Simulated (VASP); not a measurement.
Level of theory: LDA (Ceperley-Alder, Perdew-Zunger), VASP's LDA PAW potentials (set 64) (plane waves; VASP).

The input files of a VASP run:

**INCAR**
```
SYSTEM = Cd atom
PREC = Normal; ENCUT = 520; LREAL = .FALSE.
LASPH = .TRUE.; ISYM = 0
EDIFF = 1E-6; NELM = 200; ALGO = All
LMAXMIX = 4
ISMEAR = 0; SIGMA = 0.01
ISPIN = 2; MAGMOM = 0; NUPDOWN = 0
LWAVE = .FALSE.; LCHARG = .FALSE.; LORBIT = 10
```

File KPOINTS:
```
Automatic mesh
0
Gamma
1 1 1
0 0 0
```

File POSCAR:
```
Cd atom
1.0
 12.0000000000   0.0000000000   0.0000000000
  0.0000000000  12.5000000000   0.0000000000
  0.0000000000   0.0000000000  13.0000000000
Cd
1
Cartesian
  0.0000000000   0.0000000000   0.0000000000
```

POTCAR, in this order: Cd (LDA.64 set). Program: vasp_gam. Read from the step before: WAVECAR.

Output of the run:

File OSZICAR:
```
       N       E                     dE             d eps       ncg     rms           ort
SDA:   1    -0.384073069449E-02   -0.38407E-02    0.00000E+00    10   0.422E-08   0.000E+00
CGA:   2    -0.384073175837E-02   -0.10639E-08   -0.11417E-08    10   0.140E-08  -0.115E-09
   1 F= -.38407318E-02 E0= -.38407318E-02  d E =-.848735E-24  mag=     0.0000
```

### OUTCAR
```
------------------------ aborting loop because EDIFF is reached ----------------------------------------
  FORCE on cell =-STRESS in cart. coord.  units (eV):
  Direction    XX          YY          ZZ          XY          YZ          ZX
  --------------------------------------------------------------------------------------
  Total        0.0005400     -0.0051410     -0.0028585      0.0000001      0.0000000     -0.0000003
  in kB        0.0004436     -0.0042240     -0.0023487      0.0000001      0.0000000     -0.0000002
  external PRESSURE =      -0.0020430 kB  Pullay stress =       0.0000000 kB
  volume of cell :     1950.00
      direct lattice vectors                 reciprocal lattice vectors
    12.000000000  0.000000000  0.000000000     0.083333333  0.000000000  0.000000000
     0.000000000 12.500000000  0.000000000     0.000000000  0.080000000  0.000000000
     0.000000000  0.000000000 13.000000000     0.000000000  0.000000000  0.076923077
 POSITION                                       TOTAL-FORCE (eV/Angst)
 -----------------------------------------------------------------------------------
      0.00000      0.00000      0.00000        -0.000003     -0.000016     -0.000018
 -----------------------------------------------------------------------------------
    total drift:                               -0.000003     -0.000016     -0.000018
  FREE ENERGIE OF THE ION-ELECTRON SYSTEM (eV)
  ---------------------------------------------------
  free  energy   TOTEN  =        -0.0038407318 eV

  energy  without entropy=       -0.0038407318  energy(sigma->0) =       -0.00384073

 total charge

# of ion       s       p       d       tot
------------------------------------------
    1        0.794   0.000   9.510  10.303

 magnetization (x)

# of ion       s       p       d       tot
------------------------------------------
    1       -0.000  -0.000  -0.000  -0.000
```
(Selected blocks of OUTCAR.)

The atom is in its closed-shell ground state (4d10 5s2), with no moment.

The cell is a free atom in a box.
